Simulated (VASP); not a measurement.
Calculation: HSE06 screened hybrid, VASP's PBE PAW potentials (set 64) (plane waves; VASP).

VASP ran on this input.

**INCAR**
```
SYSTEM = Mg31O31
PREC = Normal
ENCUT = 400
EDIFF = 1E-5
NELM = 50
ALGO = Normal
LREAL = Auto
LASPH = .TRUE.
ISMEAR = 0
SIGMA = 0.05
GGA = PE
LWAVE = .FALSE.
LCHARG = .FALSE.
NELMIN = 4
ISYM = 0
NELECT = 246.0
HFSCREEN = 0.2
AEXX = 0.25
LHFCALC = .TRUE.
PRECFOCK = Fast
ISIF = 0
```

**POSCAR**
```
Mg31O31
16.9739180
  0.5000000009   0.0000000000   0.0000000000
  0.0000000000   0.5000000009   0.0000000000
  0.0000000000   0.0000000000   0.5000000009
Mg O
31 31
Cart
  0.2499925797   0.4999627714   0.4981753332
  0.3742050146   0.1256975655   0.0001088518
  0.3759459418   0.0000379679   0.1253750386
  0.4999937965   0.4999740034   0.4992402294
  0.1257011594   0.1256756841   0.0001310832
  0.2500379252   0.2499451204   0.4912310275
  0.3743072382   0.3742544462   0.4999976780
  0.1239509607   0.4999800523   0.1254414276
  0.2498549176   0.1156975764   0.1276195680
  0.3843020121   0.2500304042   0.1275933746
  0.2498296710   0.4999521361   0.2521846127
  0.3715791297   0.1282373398   0.2497208793
  0.3747467403   0.4999195695   0.3745474177
  0.0001217980   0.2499545687   0.4984279732
  0.1258298675   0.3742142952   0.0001104088
  0.4999453586   0.1240317511   0.1254955765
  0.1156940221   0.2499865944   0.1278733056
  0.2500435941   0.3843286821   0.1274684164
  0.4997871225   0.4999671782   0.2508243073
  0.1278784186   0.1281106535   0.2498744296
  0.3717198037   0.3717724898   0.2496679407
  0.1250369087   0.4998889564   0.3746296635
  0.2498842013   0.1279175225   0.3699062696
  0.3720810508   0.2499326543   0.3701480985
  0.0000058606   0.3760208571   0.1254252361
  0.4998327462   0.2500079121   0.2524064358
  0.1280704113   0.3717948014   0.2497666881
  0.4998342004   0.1250182675   0.3747225560
  0.1278556499   0.2499232555   0.3701414717
  0.2499728341   0.3718508435   0.3697864730
  0.4999578908   0.3748446517   0.3746802922
  0.3720106842   0.1279298081   0.1253681861
  0.0000294243   0.2500129384   0.1233270113
  0.4997769665   0.1242831273   0.2495257490
  0.1277459126   0.1278693200   0.1254519892
  0.3721578640   0.3721598715   0.1252824190
  0.4999489138   0.0000234467   0.1246310952
  0.2497844235   0.1185011618   0.2477833442
  0.3813142594   0.2500361153   0.2478815440
  0.4998833403   0.3756743787   0.2494790046
  0.3741242586   0.1256779770   0.3749348800
  0.4999096038   0.2499367257   0.3765245933
  0.4999654165   0.1253508718   0.0007241649
  0.1278749975   0.3720826259   0.1254036953
  0.2499347829   0.0000250479   0.1231520652
  0.1183304003   0.2499602771   0.2480372352
  0.2499129485   0.3814111930   0.2476555528
  0.3755394768   0.4999894756   0.2493784444
  0.1256030871   0.1256557888   0.3749952004
  0.2499369174   0.2499033792   0.3771661126
  0.3742083999   0.3742076365   0.3748674941
  0.4998853399   0.4999117781   0.3753711075
  0.2499351086   0.1281126474   0.0042553696
  0.3718720129   0.2499608629   0.0042439986
  0.0000732423   0.3745901700   0.0006522569
  0.1241166862   0.4999452515   0.2494632290
  0.1257353160   0.3741667534   0.3749344272
  0.2498995770   0.4999030491   0.3762611332
  0.1282201225   0.2499438506   0.0044052040
  0.2500558534   0.3717644787   0.0042047202
  0.3745865636   0.4999855803   0.0005777607
  0.1253913067   0.4999433733   0.0006424750
```

KPOINTS:
```
Automatic mesh
0
Gamma
1 1 1
0 0 0
```

POTCAR, in this order: Mg O (PBE.64 set). Program: vasp_gam. Read from the step before: WAVECAR.

What will the output report for the largest plane-wave count and the FFT grid (NGX, NGY, NGZ)?

- largest plane-wave count: 5534
- FFT grid (NGX, NGY, NGZ): 42 × 42 × 42

The cell is a supercell with a defect, built from MgO (rock salt): vac_Mg-vac_O, charge +2. The cell's shape comes from a PBE relaxation. The run is not spin-polarised, so no state with unpaired spins was tried.
